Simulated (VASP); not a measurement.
## A VASP 6.6.1 single-point calculation on GaN

INCAR

```
ISMEAR = 1
METAGGA = R2SCAN
ENCUT = 520
LWAVE = .FALSE.
EDIFF = 1E-7
NBANDS = 16
LREAL = .FALSE.
PREC = Accurate
ISIF = 2
ALGO = Normal
NSW = 0
LCHARG = .FALSE.
SIGMA = 1
LASPH = .TRUE.
NELM = 58
IBRION = -1
```

KPOINTS

```
KPOINTS created by Atomic Simulation Environment
0
Gamma
10 10 10
0 0 0
```

POSCAR

```
Ga N
 1.0000000000000000
     0.0000000000000000    2.2264630156999998    2.2264630156999998
     2.2264630156999998    0.0000000000000000    2.2264630156999998
     2.2264630156999998    2.2264630156999998    0.0000000000000000
 Ga  N
   1   1
Cartesian
  0.0000000000000000  0.0000000000000000  0.0000000000000000
  1.1132315078499997  1.1132315078499997  1.1132315078499997
```

The recommended PBE PAW datasets give the neutral cell 18 valence electrons.

Command

```
mpirun -np 1 vasp_std
```

Question: How does this run end, and what does it give?

Answer: It converged. Results: gap between bands v and c on the k mesh 2.36 eV; least direct gap on the k mesh 2.36 eV; pressure 7.2 GPa. Band v is the last that the valence electrons fill when counted band by band, and c is the next.

OSZICAR

```
N       E                     dE             d eps       ncg     rms          rms(c)
DAV:   1     0.684419213466E+02    0.68442E+02   -0.95995E+03  1712   0.210E+03
DAV:   2    -0.208320379287E+02   -0.89274E+02   -0.83578E+02  1712   0.336E+02
DAV:   3    -0.267288400646E+02   -0.58968E+01   -0.58707E+01  1680   0.719E+01
DAV:   4    -0.268016264294E+02   -0.72786E-01   -0.72769E-01  1968   0.843E+00
DAV:   5    -0.268025182591E+02   -0.89183E-03   -0.89182E-03  1696   0.841E-01    0.730E+00
DAV:   6    -0.217739213532E+02    0.50286E+01   -0.35053E+00  2288   0.418E+01    0.251E+00
DAV:   7    -0.218471512519E+02   -0.73230E-01   -0.46894E-01  1672   0.716E+00    0.176E+00
DAV:   8    -0.218578503874E+02   -0.10699E-01   -0.33722E-02  2000   0.485E+00    0.241E-01
DAV:   9    -0.218566742410E+02    0.11761E-02   -0.12039E-02  2232   0.276E+00    0.139E-01
DAV:  10    -0.218567740068E+02   -0.99766E-04   -0.83815E-04  1720   0.258E-01    0.138E-01
DAV:  11    -0.218567796968E+02   -0.56900E-05   -0.12523E-05  2352   0.525E-02    0.144E-01
DAV:  12    -0.218568799427E+02   -0.10025E-03   -0.19454E-03  1904   0.611E-01    0.143E-01
DAV:  13    -0.218568193070E+02    0.60636E-04   -0.21790E-04  1720   0.192E-01    0.110E-01
DAV:  14    -0.218567862745E+02    0.33032E-04   -0.36328E-05  1984   0.961E-02    0.782E-02
DAV:  15    -0.218567751672E+02    0.11107E-04   -0.74970E-05  2104   0.162E-01    0.349E-02
DAV:  16    -0.218567752061E+02   -0.38863E-07   -0.21895E-05  2064   0.593E-02    0.197E-02
DAV:  17    -0.218567759390E+02   -0.73287E-06   -0.29836E-06  2256   0.272E-02    0.127E-02
DAV:  18    -0.218567772661E+02   -0.13271E-05   -0.53422E-06  2080   0.408E-02    0.142E-03
DAV:  19    -0.218567779476E+02   -0.68148E-06   -0.12103E-06  1992   0.104E-02    0.148E-03
DAV:  20    -0.218567780728E+02   -0.12528E-06   -0.29223E-08   992   0.173E-03    0.162E-03
DAV:  21    -0.218567779877E+02    0.85151E-07   -0.36504E-08   832   0.393E-03
   1 F= -.21856778E+02 E0= -.21876239E+02  d E =0.583821E-01
```

One setting is odd (smearing far too wide), but here it hardly changes the result.

On sound settings r²SCAN gives a gap of 2.36 eV on its mesh and a pressure of 7.5 GPa for the intended cell. This run's energy (σ→0) differs from it by 1 meV an atom.

Cost: the VASP run behind this (2 atoms in its input) needed 51 s on one MPI rank of Intel Xeon Platinum 8488C. The host was shared with other jobs, which can slow a run.
